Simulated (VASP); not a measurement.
These are rev-vdW-DF2, VASP's PBE PAW potentials (set 64) (plane waves; VASP) values and carry that method's errors.

VASP ran on this input.

**KPOINTS**
```
kpoints
0
gamma
  12 12 12
```

File POSCAR:
```
ZrN
1.0
  0.0000000000   2.2900000000   2.2900000000
  2.2900000000   0.0000000000   2.2900000000
  2.2900000000   2.2900000000   0.0000000000
Zr N
1 1
Direct
  0.0000000000   0.0000000000   0.0000000000
  0.5000000000   0.5000000000   0.5000000000
```

**INCAR**
```
SYSTEM = ZrN
PREC = Accurate
ENCUT = 520
EDIFF = 1E-6
NELM = 100
ALGO = Normal
LREAL = .FALSE.
LASPH = .TRUE.
ISMEAR = 1
SIGMA = 0.1
GGA = MK
PARAM1 = 0.1234568
PARAM2 = 0.7114
ZAB_VDW = -1.8867
LUSE_VDW = .TRUE.
AGGAC = 0.0
LMAXMIX = 4
LWAVE = .FALSE.
LCHARG = .FALSE.
IBRION = 2
ISIF = 3
NSW = 60
EDIFFG = -0.01
```

POTCAR, in this order: Zr_sv N (PBE.64 set). Program: vasp_std.

**Question.** Predict the energy per atom (σ→0), band gap (on the k-mesh).

**Answer.** 
```
Property                                                    Result
------------------------  ----------------------------------------
energy per atom (σ→0)                               -8.619 eV/atom
band gap (on the k-mesh)  none (metal, semimetal or under 0.01 eV)
```

**OSZICAR**
```
...
DAV:   7    -0.172605752386E+02    0.78610E-01   -0.11914E+00  2224   0.885E+00    0.652E+00
DAV:   8    -0.172459665958E+02    0.14609E-01   -0.23306E-01  2024   0.430E+00    0.110E+00
DAV:   9    -0.172378501374E+02    0.81165E-02   -0.67119E-02  2232   0.165E+00    0.436E-01
DAV:  10    -0.172375024820E+02    0.34766E-03   -0.43589E-03  2000   0.751E-01    0.233E-01
DAV:  11    -0.172374794673E+02    0.23015E-04   -0.37410E-04  2000   0.215E-01    0.380E-02
DAV:  12    -0.172374765030E+02    0.29643E-05   -0.74028E-06  2348   0.279E-02    0.408E-03
DAV:  13    -0.172374765527E+02   -0.49734E-07   -0.29358E-07  1152   0.595E-03
   1 F= -.17237477E+02 E0= -.17237729E+02  d E =-.172375E+02
```

The compound is ZrN in the rock salt structure. The relaxation met its threshold at the first step, so the cell kept its starting size. The electron count is odd and the run is not spin-polarised, which forces a metal.
